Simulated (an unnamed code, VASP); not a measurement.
# AlBP2 in two plane-wave programs

Wanted: the spread between two codes on one cell, functional and k mesh. The cell is generated by rule, not measured, and may not be a known phase. The cell is taken from a series of runs on this material, whose earlier steps may have relaxed, scaled, displaced or heated it; both programs get it as it stands.

Program: the unnamed code. Level of theory: plane waves, with VASP 6.6.1 beside it; PBEsol. Results are calculated unless marked as measured.

The structure was built from a prototype and need not be the compound's stable phase.

## 1. The structure

The structure is trigonal, space group P3m1 (No. 156). Conventional cell: a = 3.487 Å, b = 3.487 Å, c = 5.990 Å, α = 90.00°, β = 90.00°, γ = 120.00°. Nearest to Al lie 4 P at 2.26 to 2.37 Å. Nearest to B lie 4 P at 1.98 to 2.10 Å. Nearest to P lie 3 B at 2.10 Å and 1 Al at 2.37 Å. Nearest to P lie 1 B at 1.98 Å and 3 Al at 2.26 Å. Farther neighbours are not listed.

## 2. The unnamed code: relaxation of cell and atoms, PBEsol, pair 1

Unnamed-code runs on norm-conserving files, of PseudoDojo where its log says so.

The relaxed volume is the usual yardstick between codes: in a stiff, nearly cubic crystal its relative difference is about their pressure difference at one cell divided by the bulk modulus.

input.yaml

```yaml
crystal:
  lattice:
    - [3.4872606955, 2.9296e-06, 0.0]
    - [-1.7436328849, 3.0200548871, 0.0]
    - [0.0, 0.0, 5.9897752338]
  atoms:
    - { symbol: Al, position: [0.6666666667, 0.3333333333, 0.5068290715] }
    - { symbol: B, position: [0.3333333333, 0.6666666667, 0.0049824776] }
    - { symbol: P, position: [0.6666666667, 0.3333333333, 0.9031585388] }
    - { symbol: P, position: [0.3333333333, 0.6666666667, 0.3350299121] }
kpoints:
  mp_grid: { grid: [12, 12, 6] }
hamiltonian:
  xc: pbesol
  pseudopotentials: { kind: nc }
scf:
  occupations: { method: fixed }
output:
  forces: true
  stress: true
  eigenvalues: true
relax:
  adjacent_minimum: "off"
  f_tol: 0.001
  max_steps: 60
  cell: { stress_tol: 0.01 }
```

Run with:

```console
dft run input.yaml --threads 4 --pin off --max-ram 7168MiB --backend cpu --events-out ev --progress --plain --runs-dir out
```

Numbers of over 12 decimals in the logs are rounded to 6 here.

What it wrote:

```text
Engine: dft, aarch64-unknown-linux-gnu
Pseudopotentials: kind: nc
Pseudopotential: Al, nc, valence charge 3, recommended cutoff 544.227725 eV (normal), Al.nc.paw (PseudoDojo's, or run here from an input of PseudoDojo's: the run reads no file of this project's for it)
Pseudopotential: B, nc, valence charge 3, recommended cutoff 1034.032677 eV (normal), B.nc.paw (PseudoDojo's, or run here from an input of PseudoDojo's: the run reads no file of this project's for it)
Pseudopotential: P, nc, valence charge 5, recommended cutoff 598.650497 eV (normal), P.nc.paw (PseudoDojo's, or run here from an input of PseudoDojo's: the run reads no file of this project's for it)
Functional definition: PBEsol
  exchange = pbesol_x
  correlation = pbesol_c
Crystal: 4 atoms, lattice volume = 63.083 Å³
Basis set: ecut = 1034.032677 eV, 4729 PW (Γ), exchange–correlation on 80×80×128 points (8 copies of the dense FFT grid, shifted against one another)
Bands: 12, of which v1, the nominal top of the filled ones, is band 8 counted from 1 (7 counted from 0)
Symmetry: 6 space group operations
Space group: P3m1 (ITA 156), of the structure as read, at distance tolerance 4.0e-5 Å
k-points: 100 of 864 (time reversal used)
Non-local potential: Al, projectors of the file, l = 0: 2, l = 1: 2, l = 2: 2
Non-local potential: B, projectors of the file, l = 0: 2, l = 1: 2
Non-local potential: P, projectors of the file, l = 0: 2, l = 1: 2, l = 2: 2
Initial density: superposition of atomic densities (chi_scale 0.1, normalization cell, long waves kept (reshape's long-wave potential 0.06 eV rms))
Initial wavefunctions: pseudopotential atomic-orbital guess
Functional: x = pbesol(κ = 0.804, μ = 0.123457), c = pbesol(β = 0.046)
SCF iter   1: F=—  HF=-521.359047 eV  |F-HF|=—  |Δ(HF+E_count)|=         —  Δρ=5.71e-2  dr2=2.59e0  ethr=3.10e-3  ⟨swp⟩=5.1  Hψ=7365  notcnv=0  defer=162
preconditioner: auto → none  [insulator: Δε(μ)=1.211 eV  Ē_g=9.336 eV  n_scr=10 (ndim 8)  ℏωp=18.7 eV  f_vac=0.000  ε∞_Penn≈5.0]
SCF iter   2: F=—  HF=-520.603722 eV  |F-HF|=—  |Δ(HF+E_count)|=   7.55e-1  Δρ=2.28e-2  dr2=3.76e-1  ethr=3.10e-3  ⟨swp⟩=3.4  Hψ=3453  notcnv=0  defer=150
SCF iter   3: F=—  HF=-520.538903 eV  |F-HF|=—  |Δ(HF+E_count)|=   6.48e-2  Δρ=1.08e-2  dr2=1.40e-1  ethr=2.35e-3  ⟨swp⟩=3.4  Hψ=2513  notcnv=0  defer=189
SCF iter   4: F=—  HF=-520.511689 eV  |F-HF|=—  |Δ(HF+E_count)|=   2.72e-2  Δρ=3.98e-3  dr2=2.24e-2  ethr=8.73e-4  ⟨swp⟩=3.0  Hψ=2151  notcnv=0  defer=196
SCF iter   5: F=—  HF=-520.507060 eV  |F-HF|=—  |Δ(HF+E_count)|=   4.63e-3  Δρ=1.43e-3  dr2=7.93e-4  ethr=1.40e-4  ⟨swp⟩=3.0  Hψ=1992  notcnv=0  defer=198
SCF iter   6: F=—  HF=-520.506976 eV  |F-HF|=—  |Δ(HF+E_count)|=   8.43e-5  Δρ=3.57e-4  dr2=5.60e-5  ethr=4.95e-6  ⟨swp⟩=2.3  Hψ=1935  notcnv=0  defer=198
SCF iter   7: F=—  HF=-520.506993 eV  |F-HF|=—  |Δ(HF+E_count)|=   1.72e-5  Δρ=6.13e-5  dr2=1.53e-6  ethr=3.50e-7  ⟨swp⟩=2.6  Hψ=1918  notcnv=0  defer=198
SCF iter   8: F=—  HF=-520.506994 eV  |F-HF|=—  |Δ(HF+E_count)|=   3.23e-7  Δρ=1.83e-5  dr2=1.08e-7  ethr=9.57e-9  ⟨swp⟩=2.5  Hψ=2046  notcnv=0  defer=198
SCF iter   9: F=-520.506994 eV  HF=-520.506994 eV  |F-HF|=9.94e-10  |Δ(HF+E_count)|=   7.41e-8  Δρ=3.03e-6  dr2=4.36e-9  ethr=6.25e-10  ⟨swp⟩=9.4  Hψ=9018  notcnv=0
SCF 1 converged in 9 iterations: F = -520.506994 eV  dr2 = 4.36e-9
relax step   1: F+E_penalty+E_count = -520.50699377 eV  Δ(F+E_penalty+E_count) = +0.000e0 eV  max|allowed force component| = 2.594e-3 eV/Å  Δτ_max = 0.0000 Å  P = -0.000 GPa  Ω = 63.083 Å³  (9 SCF iters, dr2 threshold 1.00e-7 eV, accepted)
[...]
relax step   2: F+E_penalty+E_count = -520.50699402 eV  Δ(F+E_penalty+E_count) = -2.547e-7 eV  max|allowed force component| = 1.033e-3 eV/Å  Δτ_max = 0.0001 Å  P = +0.000 GPa  Ω = 63.082 Å³  energy of the carried Pulay correction = +6.937e-8 eV  (4 SCF iters, dr2 threshold 4.20e-10 eV, accepted)
[...]
relax step   3: F+E_penalty+E_count = -520.50699410 eV  Δ(F+E_penalty+E_count) = -7.607e-8 eV  max|allowed force component| = 4.630e-4 eV/Å  Δτ_max = 0.0000 Å  P = -0.001 GPa  Ω = 63.081 Å³  energy of the carried Pulay correction = +9.747e-8 eV  (5 SCF iters, dr2 threshold 6.67e-11 eV, accepted)
[...]
relax step   4: F+E_penalty+E_count = -520.50699394 eV  Δ(F+E_penalty+E_count) = +1.631e-7 eV  max|allowed force component| = 4.638e-4 eV/Å  Δτ_max = 0.0000 Å  P = -0.001 GPa  Ω = 63.081 Å³  stress off target by 2.39e-3 GPa  SCF on the basis re-selected at this cell (its energy is not comparable with the rows above)  (7 SCF iters)
basis re-selected at this cell: Δ(F+E_penalty+E_count) = +1.631e-7 eV, ΔP = -0.000 GPa vs the last step (what re-selecting the basis moved, of the pressure what is left beyond the Pulay correction that the steps carried, after the strain that the cell walked since its last selection, with what the two solves' SCF thresholds leave and, on support functions, any second-order correction that the steps lacked; it is no m [...]
SCF converged after 7 iterations
Free energy (F): -520.506994 eV
Harris-Foulkes:  -520.506994 eV  (|F-HF|=1.14e-13)
Internal energy: -520.506994 eV  (E = F + TS)
E sigma→0 (E₀):  -520.506994 eV
Fermi energy:    7.665254 eV
--- Per-component energies (eV) ---
  E_band       = 22.570247
  E_kinetic    = 214.037438
  E_local      = -172.405368  (includes V_loc(G=0)·N_el)
  E_nonlocal   = 71.483996
  E_hartree    = 49.966226
  E_xc         = -173.848635
  E_vxc        = -190.478271  (∫ρ·V_xc dr)
  E_ewald      = -509.740651
  E_smearing   = -0.000000  (= −TS)
  E_closure    = -0.000000  (closes the sum)
  Σ components = -520.506994   (vs F -520.506994, Δ=0.00e0)
--- Forces (eV/Å), atoms counted from 1 ---
  atom   1  Al    -0.00000000    -0.00000000    -0.00040497
  atom   2  B      0.00000000     0.00000000     0.00005078
  atom   3  P     -0.00000000    -0.00000000     0.00046384
  atom   4  P      0.00000000    -0.00000000    -0.00010960
  max |Σ_I F_I| component: 5.13e-8 eV/Å
--- Stress (GPa, compression-positive) ---
        0.000288      -0.000000      -0.000000
       -0.000000       0.000288       0.000000
       -0.000000       0.000000      -0.002389
  P = ⅓ Tr σ = -0.0006 GPa (-0.006 kbar)
--- Band table (eV; the first three rows and the last of 100) ---
  k-point 0: bands = [... 4 lower, 5.2218, 6.4317, 7.6653, 7.6653, 8.8772, 9.6736, 10.1772, 10.1772]
  k-point 1: bands = [... 4 lower, 5.2453, 5.6250, 7.5922, 7.5922, 8.9686, 10.1237, 10.2414, 10.2414]
  k-point 2: bands = [... 4 lower, 5.2955, 5.2955, 7.4493, 7.4493, 9.0755, 10.3775, 10.3775, 10.5175]
  k-point 99: bands = [... 4 lower, 1.4680, 2.9239, 4.2275, 5.3693, 9.4006, 10.0100, 10.6403, 11.7950]
--- Relaxed structure (3 steps of the walk, 3 accepted, 1 SCFs on fresh bases) ---
  F+E_penalty+E_count = -520.50699394 eV   max|allowed force component| = 4.638e-4 eV/Å   (the final SCF, on the basis selected at the relaxed cell)
  cell:  # Å, volume = 63.0813 Å³
    - [3.487204, 2.9295762543711816e-6, 0]
    - [-1.743604, 3.020005, 0]
    - [0, 0, 5.989840]
  atoms:
    - { symbol: Al, position: [0.666667, 0.333333, 0.506846] }
    - { symbol: B, position: [0.333333, 0.666667, 0.00496087] }
    - { symbol: P, position: [0.666667, 0.333333, 0.903157] }
    - { symbol: P, position: [0.333333, 0.666667, 0.335036] }
```

Wall time 26 s (4 threads of Arm Neoverse V2, shared host); peak memory 0.57 GiB.

In the SCF lines HF is the Harris–Foulkes energy and dr2 the Hartree energy of the density residual, in eV; the loop may stop once dr2 is under the threshold and the program's other checks hold. Hψ counts applications of the Hamiltonian.

## 3. VASP: relaxation of cell and atoms, PBEsol, pair 1

The same cell, functional and mesh now go to VASP, with its own data sets.

Lines of VASP's logs that name or quote its potential files are left out.

INCAR

```
SYSTEM = AlBP2
PREC = Accurate
ENCUT = 500
EDIFF = 1E-07
NELM = 120
ISMEAR = 0
SIGMA = 0.01
LREAL = .FALSE.
ALGO = Normal
GGA = PS
NBANDS = 14
LORBIT = 11
LWAVE = .FALSE.
LCHARG = .FALSE.
ISIF = 3
IBRION = 2
NSW = 80
EDIFFG = -0.005
LASPH = .TRUE.
GGA_COMPAT = .FALSE.
NELMIN = 4
EFERMI = MIDGAP
KPAR = 2
```

POSCAR

```
AlBP2
1.0
    3.4872610000      0.0000030000      0.0000000000
   -1.7436330000      3.0200550000      0.0000000000
    0.0000000000      0.0000000000      5.9897750000
Al B P
1 1 2
Direct
    0.6666667623      0.3333333333      0.5068290545
    0.3333332377      0.6666666667      0.0049824910
    0.6666667623      0.3333333333      0.9031586328
    0.3333332377      0.6666666667      0.3350299469
```

KPOINTS

```
Automatic mesh
0
Gamma
12 12 6
0 0 0
```

PAW data sets: Al, B and P (PBE family, release 64).

Run with:

```console
mpirun -np 2 vasp_std
```

What it wrote:

```text
[banner, memory and clock lines left out]
running    2 mpi-ranks, on    1 nodes
 distrk:  each k-point on    1 cores,    2 groups
 distr:  one band on    1 cores,    1 groups

 POSCAR found type information on POSCAR AlB P
 POSCAR found :  3 types and       4 ions
|                                                                             |
|               ----> ADVICE to this user running VASP <----                  |
|                                                                             |
|     You enforced a specific xc type in the INCAR file but a different       |
|     [... a line on the potential file left out ...]
|     I HOPE YOU KNOW WHAT YOU ARE DOING!                                     |
|                                                                             |

 LDA part: xc-table for (Slater+PW92), standard interpolation
 POSCAR, INCAR and KPOINTS ok, starting setup
 FFT: planning ... GRIDC
 FFT: planning ... GRID_SOFT
 FFT: planning ... GRID
 WAVECAR not read
 entering main loop
       N       E                     dE             d eps       ncg     rms          rms(c)
DAV:   1     0.348654784524E+02    0.34865E+02   -0.63107E+03  2800   0.936E+02
DAV:   2    -0.214804473504E+02   -0.56346E+02   -0.51327E+02  3840   0.147E+02
DAV:   3    -0.242485587173E+02   -0.27681E+01   -0.27428E+01  3802   0.328E+01
DAV:   4    -0.242810332833E+02   -0.32475E-01   -0.32462E-01  3344   0.429E+00
DAV:   5    -0.242816660209E+02   -0.63274E-03   -0.63265E-03  3936   0.573E-01    0.735E+00
DAV:   6    -0.235940910357E+02    0.68757E+00   -0.63553E-01  3436   0.554E+00    0.424E+00
DAV:   7    -0.234401266510E+02    0.15396E+00   -0.51237E-01  3770   0.438E+00    0.158E+00
DAV:   8    -0.234362678468E+02    0.38588E-02   -0.49762E-02  3322   0.156E+00    0.931E-01
DAV:   9    -0.234358309185E+02    0.43693E-03   -0.35312E-03  3808   0.376E-01    0.533E-01
DAV:  10    -0.234357094795E+02    0.12144E-03   -0.93585E-04  3344   0.179E-01    0.921E-02
DAV:  11    -0.234357316928E+02   -0.22213E-04   -0.10942E-04  3820   0.689E-02    0.284E-02
DAV:  12    -0.234357369599E+02   -0.52671E-05   -0.10846E-05  3604   0.236E-02    0.125E-02
DAV:  13    -0.234357394309E+02   -0.24710E-05   -0.43865E-06  3514   0.150E-02    0.351E-03
DAV:  14    -0.234357394457E+02   -0.14753E-07   -0.21800E-07  3288   0.330E-03
   1 F= -.23435739E+02 E0= -.23435739E+02  d E =-.234357E+02
[...]
2 F= -.23435755E+02 E0= -.23435755E+02  d E =-.154295E-04
[...]
3 F= -.23435769E+02 E0= -.23435769E+02  d E =-.299099E-04
[...]
4 F= -.23435770E+02 E0= -.23435770E+02  d E =-.301805E-04
[...]
5 F= -.23435766E+02 E0= -.23435766E+02  d E =-.264380E-04
[...]
6 F= -.23435769E+02 E0= -.23435769E+02  d E =-.300252E-04
 curvature:  -0.00 expect dE=-0.586E-08 dE for cont linesearch -0.130E-10
 ZBRENT: accuracy reached
 trial: gam= 0.05566 g(F)=  0.250E-05 g(S)=  0.233E-05 ort =-0.106E-05 (trialstep = 0.921E+00)
 search vector abs. value=  0.504E-05
 bond charge predicted
       N       E                     dE             d eps       ncg     rms          rms(c)
DAV:   1    -0.234357727798E+02   -0.33952E-05   -0.90427E-05  2842   0.590E-02    0.608E-03
DAV:   2    -0.234357724771E+02    0.30269E-06   -0.71606E-06  3874   0.182E-02    0.318E-03
DAV:   3    -0.234357722251E+02    0.25207E-06   -0.37690E-07  3382   0.411E-03    0.156E-03
DAV:   4    -0.234357722095E+02    0.15608E-07   -0.10662E-07  1826   0.212E-03
   7 F= -.23435772E+02 E0= -.23435772E+02  d E =-.273863E-05
 trial-energy change:   -0.000003  1 .order   -0.000003   -0.000004   -0.000001
 step:   1.1837(harm=  1.1837)  dis= 0.00022  next Energy=   -23.435772 (dE=-0.282E-05)
 reached required accuracy - stopping structural energy minimisation
```

Parts of OUTCAR (step 3):

```text
ion  position               nearest neighbor table
   1  0.667  0.333  0.507-   4 2.26   4 2.26   4 2.26   3 2.37
   2  0.333  0.667  0.005-   4 1.98   3 2.10   3 2.10   3 2.10
   3  0.667  0.333  0.903-   2 2.10   2 2.10   2 2.10   1 2.37
   4  0.333  0.667  0.335-   2 1.98   1 2.26   1 2.26   1 2.26

  LATTYP: Found a hexagonal cell.
 ALAT       =     3.4872610000
 C/A-ratio  =     1.7176159169

 Subroutine GETGRP returns: Found  6 space group operations
 (whereof  6 operations were pure point group operations)

The static configuration has the point symmetry C_3v.

 Found    100 irreducible k-points:

   k-points           NKPTS =    100   k-points in BZ     NKDIM =    100   number of bands    NBANDS=     14

   dimension x,y,z NGX =    28 NGY =   28 NGZ =   48
   dimension x,y,z NGXF=    56 NGYF=   56 NGZF=   96

   ENCUT  =  500.0 eV  36.75 Ry    6.06 a.u.   6.36  6.36 10.92*2*pi/ulx,y,z

   NELECT =      16.0000    total number of electrons

 k-points in reciprocal lattice and weights: Automatic mesh
   0.00000000  0.00000000  0.00000000       0.001
   0.08333333  0.00000000  0.00000000       0.007
   0.16666667  0.00000000  0.00000000       0.007
   0.25000000  0.00000000  0.00000000       0.007
   0.33333333  0.00000000  0.00000000       0.007
   0.41666667  0.00000000  0.00000000       0.007
   0.50000000  0.00000000  0.00000000       0.003
   0.08333333  0.08333333  0.00000000       0.007
   0.16666667  0.08333333  0.00000000       0.014
[...]
0.33333333  0.25000000  0.50000000       0.014
   0.33333333  0.33333333  0.50000000       0.002

 average (electrostatic) potential at core
       1 -73.2171       2 -27.2331       3 -82.6240       4 -81.2996

 E-fermi :   6.8622

 k-point     1 :       0.0000    0.0000    0.0000
  band No.  band energies     occupation
    ...
      4       4.2652      2.00000
      5       4.2652      2.00000
      6       5.4722      2.00000
      7       6.7039      2.00000
      8       6.7039      2.00000
      9       7.9209      0.00000
     10       8.7174      0.00000
     11       9.2254      0.00000
     12       9.2254      0.00000
     13      11.4315      0.00000
    ...

 k-point     2 :       0.0833    0.0000    0.0000
  band No.  band energies     occupation
    ...
      4       3.6152      2.00000
      5       4.0880      2.00000
      6       5.3934      2.00000
      7       6.1472      2.00000
      8       6.5845      2.00000
      9       8.2569      0.00000
     10       8.8242      0.00000
     11       9.3176      0.00000
     12       9.4536      0.00000
     13      11.7407      0.00000
    ...

 k-point     3 :       0.1667    0.0000    0.0000
  band No.  band energies     occupation
    ...
      4       2.3629      2.00000
      5       3.6824      2.00000
      6       4.7798      2.00000
      7       5.2596      2.00000
      8       6.2705      2.00000
      9       8.2206      0.00000
     10       9.0324      0.00000
     11       9.9892      0.00000
     12      10.1912      0.00000
     13      11.3136      0.00000
    ...

  Total       -0.0037339     -0.0037339      0.0021575     -0.0000000      0.0000000      0.0000000
  in kB       -0.0947547     -0.0947547      0.0547500     -0.0000000      0.0000000      0.0000000
  external PRESSURE =      -0.0449198 kB  Pullay stress =       0.0000000 kB

  energy-cutoff  :      500.00
  volume of cell :       63.14
      direct lattice vectors                 reciprocal lattice vectors
     3.487773792  0.000003000 -0.000000000     0.286715700  0.165535712 -0.000000000
    -1.743889397  3.020499091  0.000000000    -0.000000285  0.331070950 -0.000000000
    -0.000000000  0.000000000  5.993077249     0.000000000 -0.000000000  0.166859187

 POSITION                                       TOTAL-FORCE (eV/Angst)
 -----------------------------------------------------------------------------------
      1.74389      1.00684      3.03775        -0.000000     -0.000000      0.000615
     -0.00000      2.01367      0.02991        -0.000000      0.000000     -0.000025
      1.74389      1.00684      5.41317         0.000000     -0.000000      0.000041
     -0.00000      2.01367      2.00706        -0.000000      0.000000     -0.000631
 -----------------------------------------------------------------------------------
    total drift:                                0.000048     -0.000001      0.000090

  FREE ENERGIE OF THE ION-ELECTRON SYSTEM (eV)
  ---------------------------------------------------
  free  energy   TOTEN  =       -23.4357722095 eV

  energy  without entropy=      -23.4357722095  energy(sigma->0) =      -23.43577221

 reached required accuracy - stopping structural energy minimisation

 total charge
# of ion       s       p       d       tot
------------------------------------------
    1        0.408   0.448   0.000   0.856
    2        0.634   1.060   0.000   1.694
    3        0.999   1.477   0.000   2.477
    4        1.004   1.655   0.000   2.659
--------------------------------------------------
tot          3.045   4.641   0.000   7.686

[... 3 further parts left out ...]
```

CONTCAR:

```
AlBP2
   1.00000000000000
     3.4877737924027343    0.0000030004577867   -0.0000000000000000
    -1.7438893965545705    3.0204990909677512    0.0000000000000000
    -0.0000000000000000    0.0000000000000000    5.9930772491518152
  Al              B               P
     1     1     2
Direct
     0.6666667622999967    0.3333333332999970    0.5068764427290849
     0.3333332377000033    0.6666666667000030    0.0049900321834629
     0.6666667622999967    0.3333333332999970    0.9032369116325375
     0.3333332377000033    0.6666666667000030    0.3348967386549179
```

The run keeps the 6 symmetry operations of its start, so it cannot find a distortion of lower symmetry.

## 4. Side by side

Known differences besides the potentials themselves: fixed occupations in the unnamed code, narrow Gaussian smearing in VASP; the cutoff is 1034.03 eV in the unnamed code and 500 eV in VASP; the unnamed code adds a Pulay correction to the stress that steers its cell, VASP none. Total energies have different zeros and are not compared.

Compared:

```csv
quantity,unnamed code,VASP,difference
volume (Å³),63.08,63.14,-0.09 %
"edge a after relaxation, in the typed setting (Å)",3.487,3.488,-0.02 %
"edge c after relaxation, in the typed setting (Å)",5.990,5.993,-0.06 %
```

(Part 1 of 2 ends here.)

[Lines on the potential files, build, host, timing and source positions are cut from VASP's logs without a mark.]

[Logs are printed without paths, hosts, clocks, repeated set-up lines and the standing remarks that a program may print on its own settings, such as how far it seeks lower states.]

[Hosts, paths, dates, database ids (printed as entryN), source tags and the programs' standing remarks are cut or masked in the printed files.]

[VASP runs that did not converge can be left out without a line of their own.]
